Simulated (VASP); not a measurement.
# TeRu (F-43m) in VASP: a series of runs, part 3 of 3

VASP 6.6.1. The steps go on from the part before.

**6. Single point, r2SCAN+U, collinear spin, ferromagnetic start**

INCAR reads:

```
SYSTEM = TeRu
  PREC = Accurate
  ENCUT = 520
  EDIFF = 1E-7
  ISMEAR = 0
  SIGMA = 0.05
  LREAL = .False.
  LASPH = .True.
  NELM = 100
  ALGO = Normal
  ISIF = 2
  LWAVE = .False.
  LCHARG = .True.
  ISPIN = 2
  MAGMOM = 1 0
  LORBIT = 11
  NUPDOWN = 3
  LMAXMIX = 4
  LDAU = .True.
  LDAUTYPE = 2
  LDAUL = 2 -1
  LDAUU = 6 0
  LDAUJ = 0 0
  LDAUPRINT = 1
  METAGGA = R2SCAN
  LMIXTAU = .True.
  LELF = .True.
  LVHAR = .True.
```

KPOINTS reads:

```
regular mesh
0
Gamma
  5 5 5
  0 0 0
```

POSCAR reads:

```
TeRu
1.0
    0.0000000000      3.1139297200      3.1139297200
    3.1139297200      0.0000000000      3.1139297200
    3.1139297200      3.1139297200      0.0000000000
Ru Te
1 1
Direct
    0.0000000000      0.0000000000      0.0000000000
    0.2500000000      0.2500000000      0.2500000000
```

Potentials or basis: VASP PAW PBE potentials, release 64 (Ru_pv, Te).

On the command line:

```
cat potpaw_PBE.64/Ru_pv/POTCAR potpaw_PBE.64/Te/POTCAR > POTCAR
mpirun -np 1 vasp_std > vasp.out
```

OUTCAR:

```text
SYSTEM = TeRu
   PREC = Accurate
   ENCUT = 520
   EDIFF = 1E-7
   ISMEAR = 0
   LREAL = .False.
   LASPH = .True.
   NELM = 100
   ISIF = 2
   ISPIN = 2
   LORBIT = 11
   NUPDOWN = 3
   METAGGA = R2SCAN

 ion  position               nearest neighbor table
   1  0.000  0.000  0.000-   2 2.70   2 2.70   2 2.70   2 2.70
   2  0.250  0.250  0.250-   1 2.70   1 2.70   1 2.70   1 2.70

  LATTYP: Found a face centered cubic cell.
 ALAT       =     6.2278594400

  Lattice vectors:

 A1 = (   0.0000000000,   3.1139297200,   3.1139297200)
 A2 = (   3.1139297200,   0.0000000000,   3.1139297200)
[... 605 lines left out ...]
  external PRESSURE =       5.1187027 kB  Pullay stress =       0.0000000 kB

 VOLUME and BASIS-vectors are now :
 -----------------------------------------------------------------------------
  energy-cutoff  :      520.00
  volume of cell :       60.39
      direct lattice vectors                 reciprocal lattice vectors
     0.000000000  3.113929720  3.113929720    -0.160568813  0.160568813  0.160568813
     3.113929720  0.000000000  3.113929720     0.160568813 -0.160568813  0.160568813
     3.113929720  3.113929720  0.000000000     0.160568813  0.160568813 -0.160568813

 POSITION                                       TOTAL-FORCE (eV/Angst)
 -----------------------------------------------------------------------------------
      0.00000      0.00000      0.00000        -0.000000     -0.000000     -0.000000
      1.55696      1.55696      1.55696         0.000000      0.000000      0.000000
 -----------------------------------------------------------------------------------
    total drift:                               -0.000001     -0.000001     -0.000001

  FREE ENERGIE OF THE ION-ELECTRON SYSTEM (eV)
  ---------------------------------------------------
  free  energy   TOTEN  =       -43.9119790714 eV

  energy  without entropy=      -43.9068959520  energy(sigma->0) =      -43.90943751

 total charge

# of ion       s       p       d       tot
------------------------------------------
    1        0.289   6.154   5.907  12.350
    2        1.355   2.049   0.072   3.476
--------------------------------------------------
tot          1.644   8.203   5.979  15.826

 magnetization (x)

# of ion       s       p       d       tot
------------------------------------------
    1        0.021   0.042   2.875   2.938
    2        0.025  -0.048  -0.017  -0.040
--------------------------------------------------
tot          0.046  -0.006   2.858   2.898
```

OSZICAR:

```text
N       E                     dE             d eps       ncg     rms          rms(c)
DAV:   1     0.805322295663E+02    0.80532E+02   -0.10703E+04   704   0.116E+03
DAV:   2    -0.443907408183E+02   -0.12492E+03   -0.12170E+03   726   0.281E+02
[... 16 lines left out ...]
DAV:  19    -0.439119872384E+02    0.92819E-05   -0.32697E-05   670   0.247E-02    0.871E-03
DAV:  20    -0.439119789897E+02    0.82488E-05   -0.94389E-05   670   0.363E-02    0.418E-03
DAV:  21    -0.439119790485E+02   -0.58839E-07   -0.13479E-06   677   0.805E-03    0.142E-03
DAV:  22    -0.439119792774E+02   -0.22887E-06   -0.90179E-07   578   0.542E-03    0.118E-03
DAV:  23    -0.439119791184E+02    0.15902E-06   -0.31138E-07   421   0.213E-03    0.634E-04
DAV:  24    -0.439119790714E+02    0.46967E-07   -0.31821E-07   446   0.214E-03
   1 F= -.43911979E+02 E0= -.43909438E+02  d E =-.508312E-02  mag=     3.0000
```

stdout:

```text
POSCAR found type information on POSCAR RuTe
 POSCAR found :  2 types and       2 ions
 scaLAPACK will be used
 -----------------------------------------------------------------------------
|                                                                             |
|                                                                             |
|     You enforced a specific xc type in the INCAR file but a different       |
|     I HOPE YOU KNOW WHAT YOU ARE DOING!                                     |
|                                                                             |
 -----------------------------------------------------------------------------

 LDA part: xc-table for (None), standard interpolation
 POSCAR, INCAR and KPOINTS ok, starting setup
 FFT: planning ... GRIDC
 FFT: planning ... GRID_SOFT
 FFT: planning ... GRID
 WAVECAR not read
 entering main loop
```

Wall time 84 s (1 thread of Intel Xeon 6975P-C (Granite Rapids), shared host); peak memory 0.26 GiB.

Results:

- Free energy: -43.9120 eV
- Pressure: 0.5 GPa
- Net moment: 3.00 μB per cell
- Site moments: Ru +2.94; Te -0.04 μB
- Valence electrons inside the program's atomic spheres: Ru 12.35; Te 3.48

Eigenvalues of the final occupation matrices:
```csv
site,spin,trace,eigenvalues
site 1 d,1,4.42,0.88 0.88 0.88 0.90 0.90
site 1 d,2,1.53,0.29 0.29 0.32 0.32 0.32
```

Caveat: the moment is held away from its start; the PAW data sets were made with another functional, which shifts forces and pressure a little; the total moment is fixed, so each spin has its own Fermi level; the U is typed as a test and isn't derived for this compound.

**7. The runs side by side**

```tsv
spin	fixed moment (μB)	further INCAR settings	gap on the mesh (eV)	pressure (GPa)	moment (μB)
collinear, ferromagnetic start	-	ALGO = Normal; EDIFF = 1e-06	none	2.7	2.00
collinear, zero start	-	ALGO = Normal; EDIFF = 1e-06	none	-9.7	0.00
collinear, random start	-	ALGO = Normal; EDIFF = 1e-07	none	2.7	2.00
collinear, ferromagnetic start	3	ALGO = Normal; EDIFF = 1e-07	-	0.5	3.00
```

Alike in all rows: task single point; level r2SCAN+U; potentials or basis VASP PAW PBE potentials, release 64 (Ru_pv, Te); Ru d U = 6 eV; cell as given; k mesh 5 × 5 × 5; cutoff (eV) 520; smearing gaussian 0.05 eV.

Every run on the cell as given and a fine mesh finds a metal.

Caveats: the PAW data sets were made with another functional, which shifts forces and pressure a little; the U is typed as a test and isn't derived for this compound; the moment is held away from its start (some runs); the total moment is fixed, so each spin has its own Fermi level (some runs).

Total energies depend on the potentials used, so only differences within one code and one set of settings carry meaning.
